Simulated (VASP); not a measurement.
Output of a VASP run:

### OSZICAR
```
       N       E                     dE             d eps       ncg     rms          rms(c)
DAV:   1     0.452885916018E+02    0.45289E+02   -0.11311E+04  6076   0.128E+03
DAV:   2    -0.186223864615E+02   -0.63911E+02   -0.62777E+02  7532   0.260E+02
DAV:   3    -0.205512490106E+02   -0.19289E+01   -0.18988E+01  8134   0.300E+01
DAV:   4    -0.205688949358E+02   -0.17646E-01   -0.17642E-01  6968   0.359E+00
DAV:   5    -0.205691745301E+02   -0.27959E-03   -0.27957E-03  8286   0.363E-01    0.655E+01
DAV:   6    -0.200409294836E+02    0.52825E+00   -0.51082E-01  6398   0.551E+00    0.386E+01
DAV:   7    -0.198573283627E+02    0.18360E+00   -0.84764E-01  6416   0.680E+00    0.195E+00
DAV:   8    -0.198476412591E+02    0.96871E-02   -0.54913E-02  6620   0.180E+00    0.282E-01
DAV:   9    -0.198477587047E+02   -0.11745E-03   -0.11925E-03  8384   0.277E-01    0.207E-01
DAV:  10    -0.198477446878E+02    0.14017E-04   -0.58341E-05  6930   0.617E-02    0.275E-01
DAV:  11    -0.198477476772E+02   -0.29895E-05   -0.70386E-06  7826   0.229E-02    0.171E-02
DAV:  12    -0.198477480889E+02   -0.41163E-06   -0.71192E-07  7196   0.659E-03    0.129E-02
DAV:  13    -0.198477478343E+02    0.25455E-06   -0.37387E-08  4816   0.168E-03    0.336E-03
DAV:  14    -0.198477477657E+02    0.68587E-07   -0.62289E-09  4198   0.765E-04
   1 F= -.19847748E+02 E0= -.19847395E+02  d E =-.105835E-02
```

File OUTCAR:
```
------------------------ aborting loop because EDIFF is reached ----------------------------------------
  FORCE on cell =-STRESS in cart. coord.  units (eV):
  Direction    XX          YY          ZZ          XY          YZ          ZX
  --------------------------------------------------------------------------------------
  Total        0.0545600     -0.0770156      0.0306418      0.0000000      0.0000000      0.0000000
  in kB        1.9474463     -2.7489660      1.0937178      0.0000000      0.0000000      0.0000000
  external PRESSURE =       0.0973994 kB  Pullay stress =       0.0000000 kB
  volume of cell :       44.89
      direct lattice vectors                 reciprocal lattice vectors
     1.600458710 -2.772075763  0.000000000     0.312410434 -0.180370251  0.000000000
     1.600458710  2.772075763  0.000000000     0.312410434  0.180370251  0.000000000
     0.000000000  0.000000000  5.058713513     0.000000000  0.000000000  0.197678718
 POSITION                                       TOTAL-FORCE (eV/Angst)
 -----------------------------------------------------------------------------------
      1.60046      0.94903      1.26468         0.000000     -0.046198      0.000000
      1.60046     -0.92403      3.79404         0.000000      0.046198      0.000000
 -----------------------------------------------------------------------------------
    total drift:                                0.000000      0.000000      0.000000
  FREE ENERGIE OF THE ION-ELECTRON SYSTEM (eV)
  ---------------------------------------------------
  free  energy   TOTEN  =       -19.8477477657 eV

  energy  without entropy=      -19.8466894131  energy(sigma->0) =      -19.84739498
```
(Selected blocks of OUTCAR.)

File POSCAR:
```
Hf
1
    1.6004587101    -2.7720757628    -0.0000000000
    1.6004587101     2.7720757628    -0.0000000000
    0.0000000000     0.0000000000     5.0587135128
Hf
2
Direct
  0.3288237437   0.6711762563   0.2500000000
  0.6666670000   0.3333330000   0.7500000000
```

### Question
Write an INCAR and KPOINTS that could have produced this output.

### Answer
Several could match; the one computed here: the input of the run itself, PBE GGA, plane waves, VASP's PBE PAW potentials (set 64).

File KPOINTS:
```
Automatic
0
G
 12 12 8
0 0 0
```

INCAR:
```
LASPH  =  T
ISIF  =  2   ! forces and stress, cell fixed
PREC  =  Accurate
ISMEAR  =  1   ! Methfessel-Paxton
ALGO  =  Normal   ! blocked Davidson
EDIFF  =  1E-7   ! SCF stop (eV)
LMAXMIX  =  6   ! l cut-off of mixed one-centre charges
LCHARG  =  F
LREAL  =  F
NELM  =  100
GGA  =  PE   ! PBE
SIGMA  =  0.1   ! width (eV)
LWAVE  =  F
ENCUT  =  480   ! plane-wave cut-off (eV)
SYSTEM  =  Hf
```

POTCAR, in this order: Hf_pv (PBE.64 set). Program: vasp_std.

The compound is Hf in the hcp structure. This cell was strained or had an atom moved on purpose.
